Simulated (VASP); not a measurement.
Here is the system:

```xyz
4
Lattice="4.0567 0.0000 0.0000 0.0000 4.0567 0.0000 0.0000 0.0000 5.4521" Properties=species:S:1:pos:R:3 pbc="T T T"
Pb     2.0283     0.0000     4.2607
Pb     4.0567     2.0283     1.1914
O      2.0283     2.0283     5.4521
O      4.0567     0.0000     5.4521
```

Computed with PBE GGA, VASP's PBE PAW potentials (set 64) (plane waves; VASP). Run with 600 eV cut-off, 6×6×4 Γ-centred mesh, Gaussian smearing of 0.050 eV, potentials Pb_d O.

Without a dispersion term in the relaxation, distances and binding between the weakly bound layers, chains or molecules are unreliable, and so is what depends on them.

Each relaxation starts from this cell and keeps its tetragonal symmetry, so distortions that lower it could not appear; other phases were not tried. Spin–orbit coupling is left out.

Task: The cell is relaxed at 5 GPa. What happens?

Result: The volume per atom goes from 22.43 to 18.53 Å³ (-17.4 %), and the cell becomes a = 4.0116 Å, b = 4.0116 Å, c = 4.6053 Å, α = 90.00°, β = 90.00°, γ = 90.00°, space group P4/nmm. The gap on the mesh goes from 1.68 to 0.98 eV.

Task: The cell is relaxed at 30 GPa. What happens?

Result: The volume per atom goes from 22.43 to 14.14 Å³ (-37.0 %), and the cell becomes a = 4.0194 Å, b = 4.0194 Å, c = 3.5006 Å, α = 90.00°, β = 90.00°, γ = 90.00°, space group P4/nmm. The gap on the mesh goes from 1.68 to 0.07 eV, so small that a denser mesh or spin–orbit coupling could close it.

Failed runs are left out, and for metals the shear rows, which the mesh's noise covers.

The compound is PbO in the litharge structure.
